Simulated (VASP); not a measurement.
Consider the following.

```
CrZrF6
1.0
    0.00000     4.11266     4.11266
    4.11266     0.00000     4.11266
    4.11266     4.11266     0.00000
Zr Cr F
1 1 6
Direct
  0.50000   0.50000   0.50000
  0.00000   0.00000   0.00000
  0.74565   0.25435   0.74565
  0.25435   0.74565   0.25435
  0.74565   0.25435   0.25435
  0.25435   0.74565   0.74565
  0.74565   0.74565   0.25435
  0.25435   0.25435   0.74565
```

Level of theory: PBEsol GGA, VASP's PBE PAW potentials (set 64) (plane waves; VASP 6.6.1). Run with 400 eV cut-off, 5×5×5 Γ-centred mesh, Fermi-Dirac smearing of 0.10 eV, potentials Zr_sv Cr_pv F.

At this cut-off the stress carries a Pulay error, which pulls relaxed volumes low. Energy and stress use the plane-wave basis of the starting cell. The run has a spin-polarised start. Other spin orders were not tried in this run.

Q: The ions, cell shape and volume are relaxed. Give the cell that the relaxation ends in.

A: 
```
CrZrF6
1.0
    0.00000     4.00371     4.00371
    4.00371     0.00000     4.00371
    4.00371     4.00371     0.00000
Zr Cr F
1 1 6
Direct
  0.50000   0.50000   0.50000
  0.00000   0.00000   0.00000
  0.74896   0.25104   0.74896
  0.25104   0.74896   0.25104
  0.74896   0.25104   0.25104
  0.25104   0.74896   0.74896
  0.74896   0.74896   0.25104
  0.25104   0.25104   0.74896
```
Space group Fm-3m (225), at a tolerance of 0.03 Å. The cell ends with 4.00 μB, on the sites 0.11 3.60 0.01 0.01 0.01 0.01 0.01 0.01 μB.

Q: How do energy and volume change from the first to the last step?

A: The energy (σ→0) changes by -45.2 meV/atom and the volume by -7.7 %, in 10 ionic steps.

The structure comes from a computed database's ZrCrF6 entry; how it stands against other phases isn't given here. This run relaxes it. Symmetry was kept, so distortions that lower it aren't found. The run is one of a series of settings (EDIFFG = -0.01, IBRION = 2, ISIF = 3, NSW = 50 against the base run), some of them coarse on purpose.
